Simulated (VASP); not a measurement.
Input:

```
C
1.0
    0.00000     1.78672     1.78672
    1.78672     0.00000     1.78672
    1.78672     1.78672     0.00000
C
2
Direct
  0.00000   0.00000   0.00000
  0.25000   0.25000   0.25000
```

Calculation: PBE GGA, VASP's PBE PAW potentials (set 64) (plane waves; VASP 6.6.1). Settings: 600 eV cut-off, 12×12×12 Γ-centred mesh, Gaussian smearing of 0.050 eV, potentials C.

Each row applies one change to this cell, which was relaxed at other settings and keeps the small stress of the first row; at a fixed cut-off the stress holds a Pulay part, so it need not integrate to ΔE exactly. Stress is in GPa, positive when the cell is compressed; gaps are those on the k-mesh, and 0.00 means metallic.

```
change                                    ΔE (meV/atom)         σxx         σyy         σzz  largest shear component, with its sign (GPa)  largest force (eV/Å)    gap (eV)
----------------------------------------  -------------  ----------  ----------  ----------  --------------------------------------------  --------------------  ----------
none                                                0.0       -0.68       -0.68       -0.68                                          0.00                 0.000        4.14
isotropic strain of -0.5 %                          1.8        6.01        6.01        6.01                                          0.00                 0.000        4.17
isotropic strain of -3.0 %                         68.1       46.09       46.09       46.09                                          0.00                 0.000        4.35
shear strain γ_xz = +2.0 %                          4.0       -0.39       -0.63       -0.39                                        -11.23                 0.058        4.11
biaxial strain of -2.0 % in the yz plane     (withheld)  (withheld)  (withheld)  (withheld)                                    (withheld)            (withheld)  (withheld)
biaxial strain of +1.0 % in the xy plane            4.1      -11.95      -11.95       -3.03                                          0.00                 0.000        3.85
atom 1 (C) moved by -0.025 Å along z         (withheld)  (withheld)  (withheld)  (withheld)                                    (withheld)            (withheld)  (withheld)
```

Complete the blanks.

- biaxial strain of -2.0 % in the yz plane, ΔE (meV/atom): 17.5
- biaxial strain of -2.0 % in the yz plane, σxx: 4.89
- biaxial strain of -2.0 % in the yz plane, σyy: 24.81
- biaxial strain of -2.0 % in the yz plane, σzz: 24.81
- biaxial strain of -2.0 % in the yz plane, largest shear component, with its sign (GPa): 0.00
- biaxial strain of -2.0 % in the yz plane, largest force (eV/Å): 0.000
- biaxial strain of -2.0 % in the yz plane, gap (eV): 3.97
- atom 1 (C) moved by -0.025 Å along z, ΔE (meV/atom): 5.8
- atom 1 (C) moved by -0.025 Å along z, σxx: -0.42
- atom 1 (C) moved by -0.025 Å along z, σyy: -0.42
- atom 1 (C) moved by -0.025 Å along z, σzz: -0.57
- atom 1 (C) moved by -0.025 Å along z, largest shear component, with its sign (GPa): -0.99
- atom 1 (C) moved by -0.025 Å along z, largest force (eV/Å): 0.920
- atom 1 (C) moved by -0.025 Å along z, gap (eV): 3.75

Failed runs are left out, and for metals the shear rows, which the mesh's noise covers.

The compound is C in the diamond structure.
